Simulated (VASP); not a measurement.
Level of theory: PBEsol GGA, VASP's PBE PAW potentials (set 64) (plane waves; VASP).

Input for VASP

INCAR:
```
GGA = PS
LASPH = T   # aspherical one-centre terms
PSTRESS = 200
EDIFF = 1E-6
LWAVE = F
LMAXMIX = 4
LCHARG = F
SYSTEM = CdS
ISMEAR = 0
PREC = Accurate
EDIFFG = -0.02   # ionic stop
ENCUT = 500
ALGO = Normal   # blocked Davidson
SIGMA = 0.05   # width (eV)
LREAL = F   # projection in real space or not
NSW = 40   # most ionic steps
IBRION = 2
NELM = 100
ISIF = 3
```

KPOINTS:
```
Automatic mesh
0
Gamma
7 7 4
0 0 0
```

**POSCAR**
```
CdS
1.0
  1.9309483980  -3.3445005363   0.0000000000
  1.9309483980   3.3445005363   0.0000000000
  0.0000000000   0.0000000000   6.2795518306
Cd S
2 2
Cartesian
  1.9309483980  -1.1148357418   3.1411074377
  1.9309483980   1.1148357418   0.0013315224
  1.9309483980  -1.1148357418   5.5058354330
  1.9309483980   1.1148357418   2.3660595177
```

POTCAR, in this order: Cd S (PBE.64 set). Program: vasp_std.

The resulting files:

### OSZICAR
```
       N       E                     dE             d eps       ncg     rms          rms(c)
DAV:   1     0.257780738304E+03    0.25778E+03   -0.18063E+04  1056   0.151E+03
DAV:   2    -0.600201562328E+00   -0.25838E+03   -0.25345E+03  1164   0.373E+02
DAV:   3    -0.136119989176E+02   -0.13012E+02   -0.12976E+02  1290   0.858E+01
DAV:   4    -0.137424634484E+02   -0.13046E+00   -0.13042E+00  1218   0.858E+00
DAV:   5    -0.137447049638E+02   -0.22415E-02   -0.22414E-02  1308   0.107E+00    0.185E+01
DAV:   6    -0.127267949022E+02    0.10179E+01   -0.24359E+00  1402   0.210E+01    0.133E+01
DAV:   7    -0.127197238407E+02    0.70711E-02   -0.14565E+00  1218   0.769E+00    0.327E+00
DAV:   8    -0.126844728563E+02    0.35251E-01   -0.28115E-01  1304   0.622E+00    0.893E-01
DAV:   9    -0.126843449866E+02    0.12787E-03   -0.27756E-02  1248   0.232E+00    0.216E-01
DAV:  10    -0.126842441816E+02    0.10081E-03   -0.12220E-03  1248   0.466E-01    0.540E-02
DAV:  11    -0.126842965711E+02   -0.52389E-04   -0.24338E-04  1206   0.135E-01    0.230E-02
DAV:  12    -0.126842993210E+02   -0.27499E-05   -0.47829E-05  1350   0.926E-02    0.199E-02
DAV:  13    -0.126843012974E+02   -0.19764E-05   -0.11029E-05  1200   0.443E-02    0.448E-03
DAV:  14    -0.126843012373E+02    0.60086E-07   -0.80520E-07   840   0.742E-03
   1 F= -.25596518E+01 E0= -.25596518E+01  d E =-.255965E+01
```

OUTCAR:
```
------------------------ aborting loop because EDIFF is reached ----------------------------------------
  FORCE on cell =-STRESS in cart. coord.  units (eV):
  Direction    XX          YY          ZZ          XY          YZ          ZX
  --------------------------------------------------------------------------------------
  Total       10.0647808     10.0647796     10.1428002      0.0000000      0.0000000      0.0000000
  in kB      198.8173681    198.8173448    200.3585459      0.0000000      0.0000000      0.0000000
  external PRESSURE =      -0.6689137 kB  Pullay stress =     200.0000000 kB
  volume of cell :       81.11
      direct lattice vectors                 reciprocal lattice vectors
     1.930948398 -3.344500536  0.000000000     0.258940115 -0.149499154  0.000000000
     1.930948398  3.344500536  0.000000000     0.258940115  0.149499154  0.000000000
     0.000000000  0.000000000  6.279551831     0.000000000  0.000000000  0.159247033
  FREE ENERGIE OF THE ION-ELECTRON SYSTEM (eV)
  ---------------------------------------------------
  free  energy   TOTEN  =       -12.6843012373 eV

  energy  without entropy=      -12.6843012373  energy(sigma->0) =      -12.68430124
  enthalpy is  TOTEN    =        -2.5596517670 eV   P V=       10.1246494703

 reached required accuracy - stopping structural energy minimisation
```
(Selected blocks of OUTCAR.)

The compound is CdS in the wurtzite structure. It was relaxed first under an external pressure of 20 GPa. Real CdS turns to the rock-salt structure well below this pressure, so the compressed wurtzite cell is hypothetical: the relaxation keeps the structure it starts from.
